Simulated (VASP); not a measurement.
# C in VASP: further runs

C is run at these levels: PBEsol; tasks: single point.

Program: VASP 6.6.1. These are calculated values, not measurements. Logs are shortened: lines on timing, memory, paths and dates and some standing lists are left out, and cuts for length are marked.

## 1. The cell of the first run

The cell holds a slab with vacuum, 18 atoms: a = 7.398 Å, b = 7.398 Å, c = 12.000 Å, α = 90.00°, β = 90.00°, γ = 120.00°.

## 2. Single point, PBEsol

INCAR reads:

```
PREC = Accurate
ENCUT = 520
EDIFF = 1E-6
ISMEAR = -1
SIGMA = 0.02
LREAL = Auto
LASPH = True
NELM = 80
ALGO = Normal
ISIF = 2
LWAVE = False
LCHARG = False
GGA = PS
NBANDS = 51
```

KPOINTS reads:

```
regular mesh
0
Gamma
  2 2 1
```

POSCAR reads:

```
C
1.0
    7.3980000000      0.0000000000      0.0000000000
   -3.6990000000      6.4068560000      0.0000000000
    0.0000000000      0.0000000000     12.0000000000
C
18
Direct
    0.0040001806     -0.0024348916      0.0879750000
    0.2252077392      0.1062143429      0.0871250000
    0.0017455794      0.3324719644      0.0789666667
    0.2187020641      0.4413241066      0.0825583333
   -0.0063726814      0.6622749130      0.0810083333
    0.2247600112      0.7832859050      0.0841416667
    0.3385858679     -0.0026065827      0.0832500000
    0.5684881980      0.1175927787      0.0831416667
    0.3321695798      0.3296000410      0.0848333333
    0.5537054539      0.4488004725      0.0792583333
    0.3267439779      0.6682216675      0.0890666667
    0.5516697386      0.7823337999      0.0886833333
    0.6692977422      0.0039645030      0.0840250000
    0.8969599222      0.1060582601      0.0865916667
    0.6670077824      0.3402604959      0.0840833333
    0.8935506997      0.4481449247      0.0817083333
    0.6546322334      0.6619003143      0.0760000000
    0.8791600526      0.7725942334      0.0775750000
```

Potentials or basis: VASP PAW PBE potentials, release 64 (C).

Run with:

```sh
$ cat potpaw_PBE.64/C/POTCAR > POTCAR
$ mpirun -np 1 vasp_std > vasp.out
```

OUTCAR:

```text
PREC = Accurate
   ENCUT = 520
   EDIFF = 1E-6
   ISMEAR = -1
   LREAL = Auto
   LASPH = True
   NELM = 80
   ISIF = 2
   GGA = PS

 ion  position               nearest neighbor table
   1  0.004  0.998  0.088-  14 1.38   2 1.42  18 1.45
   2  0.225  0.106  0.087-   1 1.42   7 1.42   9 1.43
   3  0.002  0.332  0.079-   4 1.39  16 1.43  14 1.45
   4  0.219  0.441  0.083-   3 1.39   9 1.44  11 1.46
   5  0.994  0.662  0.081-  16 1.37  18 1.44   6 1.48
   6  0.225  0.783  0.084-   7 1.37  11 1.39   5 1.48
[... 10 lines left out ...]
  17  0.655  0.662  0.076-  10 1.37  18 1.44  12 1.44
  18  0.879  0.773  0.078-  17 1.44   5 1.44   1 1.45

  LATTYP: Found a hexagonal cell.
 ALAT       =     7.3980000000
 C/A-ratio  =     1.6220600162

  Lattice vectors:

 A1 = (   7.3980000000,   0.0000000000,   0.0000000000)
 A2 = (  -3.6990000000,   6.4068560000,   0.0000000000)
 A3 = (   0.0000000000,   0.0000000000,  12.0000000000)

Analysis of symmetry for initial positions (statically):
=====================================================================
 Subroutine PRICEL returns:
 Original cell was already a primitive cell.

 Routine SETGRP: Setting up the symmetry group for a
 hexagonal supercell.

 Subroutine GETGRP returns: Found  1 space group operations
 (whereof  1 operations were pure point group operations)
 out of a pool of 24 trial point group operations.

The static configuration has the point symmetry C_1 .

Analysis of symmetry for dynamics (positions and initial velocities):
=====================================================================
 Subroutine PRICEL returns:
 Original cell was already a primitive cell.

 Routine SETGRP: Setting up the symmetry group for a
 hexagonal supercell.

 Subroutine GETGRP returns: Found  1 space group operations
 (whereof  1 operations were pure point group operations)
 out of a pool of 24 trial point group operations.

The dynamic configuration has the point symmetry C_1 .

 Subroutine INISYM returns: Found  1 space group operations
 (whereof  1 operations are pure point group operations),
 and found     1 'primitive' translations

----------------------------------------------------------------------------------------

                                     Primitive cell

[... 103 lines left out ...]
   EDIFFG = 0.1E-04   stopping-criterion for IOM
   NSW    =      0    number of steps for IOM
   IBRION =     -1    ionic relax: 0-MD 1-quasi-New 2-CG
   NFREE  =      0    steps in history (QN), initial steepest desc. (CG)
   ISIF   =      2    stress and relaxation
   ISYM   =      2    0-nonsym 1-usesym 2-fastsym
   POTIM  = 0.5000    time-step for ionic-motion
   TEBEG  =    0.0;   TEEND  =   0.0 temperature during run
   PSTRESS=    0.0 pullay stress
   NELECT =      72.0000    total number of electrons
   NUPDOWN=      -1.0000    fix difference up-down
   EMIN   =  10.00;   EMAX   =-10.00  energy-range for DOS
   EFERMI =   0.00;   METHOD = LEGACY
   ISMEAR =    -1;   SIGMA  =   0.02  broadening in eV -4-tet -1-fermi 0-gaus
   EFERMI_NEDOS =   21; number of points for ismear=-14 and -15
   IALGO  =     38    algorithm
   IMIX   =      4    mixing-type and parameters
     AMIX     =   0.40;   BMIX     =  1.00
     AMIX_MAG =   1.60;   BMIX_MAG =  1.00
  volume/ion in A,a.u.               =      31.60       213.24
  Fermi-wavevector in a.u.,A,eV,Ry     =   0.822001  1.553356  9.193253  0.675685
  Thomas-Fermi vector in A             =   1.933259
   LORBIT       =      0    0 simple, 1 ext, 2 COOP (PROOUT), +10 PAW based schemes
   GGA     = PS    functional components
   LHFCALC =     F    Hartree Fock is set to
   AEXX    =    0.0000 exact exchange contribution
   IVDW    =     0    specifies the selected vdW correction
   LEPSILON=     F    determine dielectric tensor
   LRPA    =     F    only Hartree local field effects (RPA)
 non-spin polarized calculation
  energy-cutoff  :      520.00
  volume of cell :      568.78
 maximum number of plane-waves:     15363
 NGX is ok and might be reduce to    56
   NGX = 27   NGY = 27   NGZ = 45

 number of electron      72.0000000 magnetization

 Free energy of the ion-electron system (eV)
  ---------------------------------------------------
  ext. energy  EPLUGINS =         0.00000000
  ---------------------------------------------------
  free energy    TOTEN  =      -172.31399314 eV

  energy without entropy =     -172.30215864  energy(sigma->0) =     -172.30807589

 E-fermi :  -1.8172     XC(G=0):  -3.5741

 val. band max:       -1.8362527679   @ k =   0.0000   0.0000   0.0000
 cond. band min:      -1.7981530717   @ k =   0.0000   0.0000   0.0000
 fundamental gap:      0.0380996961
 Fermi energy:        -1.8172023472

 k-point     1 :       0.0000    0.0000    0.0000
  band No.  band energies     occupation
      1     -21.3016      2.00000
      2     -18.9236      2.00000
      3     -18.8027      2.00000
      4     -18.7538      2.00000
      5     -18.6510      2.00000
      6     -18.6051      2.00000
[... 193 lines left out ...]
     47       4.1369      0.00000
     48       4.3482      0.00000
 [bands above 48 left out]

------------------------ aborting loop because EDIFF is reached ----------------------------------------

  FORCE on cell =-STRESS in cart. coord.  units (eV):
  Direction    XX          YY          ZZ          XY          YZ          ZX
  --------------------------------------------------------------------------------------
  -------------------------------------------------------------------------------------
  Total       -1.7849925     -0.7470647     -0.4241117     -0.2086958     -0.1557961     -0.1998762
  in kB       -5.0281295     -2.1044000     -1.1946764     -0.5878733     -0.4388607     -0.5630295
  external PRESSURE =      -2.7757353 kB  Pullay stress =       0.0000000 kB

 VOLUME and BASIS-vectors are now :
 -----------------------------------------------------------------------------
  energy-cutoff  :      520.00
  volume of cell :      568.78
      direct lattice vectors                 reciprocal lattice vectors
     7.398000000  0.000000000  0.000000000     0.135171668  0.078041398  0.000000000
    -3.699000000  6.406856000  0.000000000     0.000000000  0.156082796  0.000000000
     0.000000000  0.000000000 12.000000000     0.000000000  0.000000000  0.083333333

 POSITION                                       TOTAL-FORCE (eV/Angst)
 -----------------------------------------------------------------------------------
     -3.66040      6.39126      1.05570        -0.349922     -1.177691     -0.535608
      1.27320      0.68050      1.04550        -0.035318      1.245970     -0.236868
     -1.21690      2.13010      0.94760        -0.026097     -1.293398      0.820173
     -0.01450      2.82750      0.99070         1.007265      0.697486      0.312595
      4.90110      4.24310      0.97210         0.209666      2.504996     -0.182393
     -1.23460      5.01840      1.00970        -0.978436     -2.219790      0.110188
[... 10 lines left out ...]
      2.39460      4.24070      0.91200         1.049001      3.035451      0.767966
      3.64620      4.94990      0.93090         1.219785     -0.148119      0.617856
 -----------------------------------------------------------------------------------
    total drift:                               -0.029977      0.000332      0.000912

  FREE ENERGIE OF THE ION-ELECTRON SYSTEM (eV)
  ---------------------------------------------------
  free  energy   TOTEN  =      -172.3139931402 eV

  energy  without entropy=     -172.3021586367  energy(sigma->0) =     -172.30807589
```

OSZICAR:

```text
N       E                     dE             d eps       ncg     rms          rms(c)
DAV:   1     0.605902431226E+03    0.60590E+03   -0.28757E+04   408   0.111E+03
DAV:   2    -0.845537499134E+02   -0.69046E+03   -0.66769E+03   613   0.271E+02
DAV:   3    -0.180583182127E+03   -0.96029E+02   -0.95643E+02   464   0.105E+02
[... 14 lines left out ...]
DAV:  18    -0.172313862409E+03   -0.39321E-03   -0.35300E-05   424   0.150E-02    0.415E-03
DAV:  19    -0.172313953832E+03   -0.91423E-04   -0.58892E-06   374   0.565E-03    0.484E-03
DAV:  20    -0.172313986983E+03   -0.33151E-04   -0.42087E-06   371   0.476E-03    0.759E-04
DAV:  21    -0.172313992258E+03   -0.52752E-05   -0.28925E-07   329   0.176E-03    0.220E-04
DAV:  22    -0.172313993140E+03   -0.88186E-06   -0.40627E-08   306   0.656E-04
   1 F= -.17231399E+03 E0= -.17230808E+03  d E =-.118345E-01
```

stdout:

```text
POSCAR found type information on POSCAR C
 POSCAR found :  1 types and      18 ions
 scaLAPACK will be used
 -----------------------------------------------------------------------------
|                                                                             |
|                                                                             |
|     You enforced a specific xc type in the INCAR file but a different       |
|     I HOPE YOU KNOW WHAT YOU ARE DOING!                                     |
|                                                                             |
 -----------------------------------------------------------------------------

 LDA part: xc-table for (Slater+PW92), standard interpolation
 POSCAR, INCAR and KPOINTS ok, starting setup
 FFT: planning ... GRIDC
 FFT: planning ... GRID_SOFT
 FFT: planning ... GRID
 WAVECAR not read
 entering main loop
```

Run time: 3.6 min. Hardware: 1 thread of Intel Xeon Platinum 8488C (Sapphire Rapids), shared host; peak memory 0.54 GiB.

What came out:

| Item | Value |
| --- | --- |
| Free energy | -172.3140 eV |
| Largest force | 3.314 eV/Å |

Forces in eV/Å, atoms in the order of the input:
```
C   -0.350 -1.178 -0.536
C   -0.035  1.246 -0.237
C   -0.026 -1.293  0.820
C    1.007  0.697  0.313
C    0.210  2.505 -0.182
C   -0.978 -2.220  0.110
C    0.350  2.147  0.183
C   -3.290 -0.361  0.160
C   -1.110 -0.155 -0.180
C    0.678 -2.326  0.384
C    1.758 -0.208 -0.515
C   -0.266 -0.915 -0.880
C    2.083 -1.086  0.492
C   -2.378  2.039 -0.633
C    1.470 -0.156 -0.541
C   -1.391 -1.624 -0.143
C    1.049  3.035  0.768
C    1.220 -0.148  0.618
```

Caveat: the k points lie up to 0.49 Å⁻¹ apart; there is no dipole correction, which matters where the two faces differ; the PAW data sets were made with another functional, which shifts forces and pressure a little.

## 3. Single point, PBEsol

INCAR reads:

```
PREC     = Accurate       # precision mode
ENCUT    = 520            # plane-wave cutoff, eV
EDIFF    = 1E-6           # SCF threshold, eV
ISMEAR   = -1             # smearing method
SIGMA    = 0.02           # smearing width, eV
LREAL    = Auto         
LASPH    = T              # aspherical terms in the spheres
NELM     = 80             # most SCF steps
ALGO     = Normal         # electronic algorithm
ISIF     = 2              # what is computed and relaxed
LWAVE    = F              # write WAVECAR
LCHARG   = T              # write CHGCAR
GGA      = PS             # functional
LELF     = T              # ELF
LVHAR    = T            
NBANDS   = 51             # bands
```

KPOINTS reads:

```
Automatic mesh
0
Gamma
  2 2 1
```

POSCAR reads:

```
C
1.0
    7.3980000000      0.0000000000      0.0000000000
   -3.6990000000      6.4068560000      0.0000000000
    0.0000000000      0.0000000000     12.0000000000
C
18
Direct
   -0.0009997208     -0.0055409393      0.0836083333
    0.2280618426      0.1073537473      0.0795666667
   -0.0009106592      0.3307550536      0.0818833333
    0.2205113135      0.4428068931      0.0804333333
   -0.0048111430      0.6659116422      0.0887500000
    0.2215809757      0.7835512457      0.0793250000
    0.3324292836     -0.0027002324      0.0776750000
    0.5720639846      0.1231493263      0.0796166667
    0.3326761787      0.3316135090      0.0837166667
    0.5504095359      0.4451013102      0.0881833333
    0.3284449693      0.6651624447      0.0810583333
    0.5497333414      0.7786502459      0.0839583333
    0.6753837192      0.0057282386      0.0774166667
    0.8954247586      0.1090706581      0.0829416667
    0.6667563583      0.3337830599      0.0898833333
    0.8918468960      0.4450076605      0.0900750000
    0.6561404538      0.6675661198      0.0860750000
    0.8852528231      0.7730468735      0.0858333333
```

Potentials or basis: VASP PAW PBE potentials, release 64 (C).

Run with:

```sh
$ cat potpaw_PBE.64/C/POTCAR > POTCAR
$ mpirun -np 1 vasp_std > vasp.out
```

OUTCAR:

```text
PREC = Accurate
   ENCUT = 520
   EDIFF = 1E-6
   ISMEAR = -1
   LREAL = Auto
   LASPH = T
   NELM = 80
   ISIF = 2
   GGA = PS

 ion  position               nearest neighbor table
   1  0.999  0.994  0.084-  14 1.40  18 1.42   2 1.47
   2  0.228  0.107  0.080-   7 1.37   9 1.44   1 1.47
   3  0.999  0.331  0.082-   4 1.42  14 1.42  16 1.42
   4  0.221  0.443  0.080-   3 1.42  11 1.42   9 1.43
   5  0.995  0.666  0.089-  18 1.39  16 1.42   6 1.46
   6  0.222  0.784  0.079-   7 1.37  11 1.44   5 1.46
[... 10 lines left out ...]
  17  0.656  0.668  0.086-  12 1.39  10 1.43  18 1.47
  18  0.885  0.773  0.086-   5 1.39   1 1.42  17 1.47

  LATTYP: Found a hexagonal cell.
 ALAT       =     7.3980000000
 C/A-ratio  =     1.6220600162

  Lattice vectors:

 A1 = (   7.3980000000,   0.0000000000,   0.0000000000)
 A2 = (  -3.6990000000,   6.4068560000,   0.0000000000)
 A3 = (   0.0000000000,   0.0000000000,  12.0000000000)

Analysis of symmetry for initial positions (statically):
=====================================================================
 Subroutine PRICEL returns:
 Original cell was already a primitive cell.

 Routine SETGRP: Setting up the symmetry group for a
 hexagonal supercell.

 Subroutine GETGRP returns: Found  1 space group operations
 (whereof  1 operations were pure point group operations)
 out of a pool of 24 trial point group operations.

The static configuration has the point symmetry C_1 .

Analysis of symmetry for dynamics (positions and initial velocities):
=====================================================================
 Subroutine PRICEL returns:
 Original cell was already a primitive cell.

[... 137 lines left out ...]
     AMIX     =   0.40;   BMIX     =  1.00
     AMIX_MAG =   1.60;   BMIX_MAG =  1.00
  volume/ion in A,a.u.               =      31.60       213.24
  Fermi-wavevector in a.u.,A,eV,Ry     =   0.822001  1.553356  9.193253  0.675685
  Thomas-Fermi vector in A             =   1.933259
   LORBIT       =      0    0 simple, 1 ext, 2 COOP (PROOUT), +10 PAW based schemes
   GGA     = PS    functional components
   LHFCALC =     F    Hartree Fock is set to
   AEXX    =    0.0000 exact exchange contribution
   IVDW    =     0    specifies the selected vdW correction
   LEPSILON=     F    determine dielectric tensor
   LRPA    =     F    only Hartree local field effects (RPA)
 non-spin polarized calculation
  energy-cutoff  :      520.00
  volume of cell :      568.78
 maximum number of plane-waves:     15363
 NGX is ok and might be reduce to    56
   NGX = 27   NGY = 27   NGZ = 45

 number of electron      72.0000000 magnetization

 Free energy of the ion-electron system (eV)
  ---------------------------------------------------
  ext. energy  EPLUGINS =         0.00000000
  ---------------------------------------------------
  free energy    TOTEN  =      -172.42164071 eV

  energy without entropy =     -172.41245869  energy(sigma->0) =     -172.41704970

 E-fermi :  -1.8250     XC(G=0):  -3.5676

 val. band max:       -1.8564101338   @ k =   0.0000   0.0000   0.0000
 cond. band min:      -1.7935571984   @ k =   0.0000   0.0000   0.0000
 fundamental gap:      0.0628529354
 Fermi energy:        -1.8249835675

 k-point     1 :       0.0000    0.0000    0.0000
  band No.  band energies     occupation
      1     -21.3011      2.00000
      2     -18.8942      2.00000
      3     -18.8288      2.00000
      4     -18.7299      2.00000
      5     -18.6568      2.00000
      6     -18.6389      2.00000
[... 193 lines left out ...]
     47       4.1971      0.00000
     48       4.3504      0.00000
 [bands above 48 left out]

------------------------ aborting loop because EDIFF is reached ----------------------------------------

  FORCE on cell =-STRESS in cart. coord.  units (eV):
  Direction    XX          YY          ZZ          XY          YZ          ZX
  --------------------------------------------------------------------------------------
  -------------------------------------------------------------------------------------
  Total       -1.7631405     -0.0681509     -0.2738210     -1.3723220      0.2963249      0.2933236
  in kB       -4.9665746     -0.1919738     -0.7713238     -3.8656816      0.8347150      0.8262605
  external PRESSURE =      -1.9766240 kB  Pullay stress =       0.0000000 kB

 VOLUME and BASIS-vectors are now :
 -----------------------------------------------------------------------------
  energy-cutoff  :      520.00
  volume of cell :      568.78
      direct lattice vectors                 reciprocal lattice vectors
     7.398000000  0.000000000  0.000000000     0.135171668  0.078041398  0.000000000
    -3.699000000  6.406856000  0.000000000     0.000000000  0.156082796  0.000000000
     0.000000000  0.000000000 12.000000000     0.000000000  0.000000000  0.083333333

 POSITION                                       TOTAL-FORCE (eV/Angst)
 -----------------------------------------------------------------------------------
      3.71210      6.37136      1.00330         2.088275      0.067886     -0.238110
      1.29010      0.68780      0.95480        -2.718604      0.071613      0.437426
      6.16780      2.11910      0.98260        -0.094405      0.446871      0.365964
     -0.00660      2.83700      0.96520         0.434552      0.574599      0.264329
      4.89920      4.26640      1.06500         1.855951      0.656862     -0.580942
     -1.25910      5.02010      0.95190        -0.277685     -2.940122      0.490673
[... 10 lines left out ...]
      2.38480      4.27700      1.03290         1.992678     -0.591107      0.249303
      3.68960      4.95280      1.03000        -1.633676      0.987049      0.152119
 -----------------------------------------------------------------------------------
    total drift:                               -0.012465      0.025739      0.017699

  FREE ENERGIE OF THE ION-ELECTRON SYSTEM (eV)
  ---------------------------------------------------
  free  energy   TOTEN  =      -172.4216407094 eV

  energy  without entropy=     -172.4124586870  energy(sigma->0) =     -172.41704970
```

It took 3.1 min on 1 thread of Intel Xeon Platinum 8488C (Sapphire Rapids), shared host; peak memory 0.55 GiB.

Results:

```yaml
Free_energy: -172.4216 eV
Largest_force: 4.298 eV/Å
```

Forces on the atoms (eV/Å):
```
C    2.088  0.068 -0.238
C   -2.719  0.072  0.437
C   -0.094  0.447  0.366
C    0.435  0.575  0.264
C    1.856  0.657 -0.581
C   -0.278 -2.940  0.491
C    2.299  2.424  0.036
C   -2.338 -3.607 -0.039
C   -0.258  0.050 -0.265
C    0.633  0.118 -0.020
C   -0.034  0.215 -0.008
C    0.527  0.609 -0.618
C   -0.595 -0.652  0.779
C   -1.755  0.383 -0.388
C    0.477  2.102 -0.318
C   -0.604 -0.915 -0.301
C    1.993 -0.591  0.249
C   -1.634  0.987  0.152
```

Caveat: the k points lie up to 0.49 Å⁻¹ apart; there is no dipole correction, which matters where the two faces differ; the PAW data sets were made with another functional, which shifts forces and pressure a little.

(Continued in part 2 of 2.)
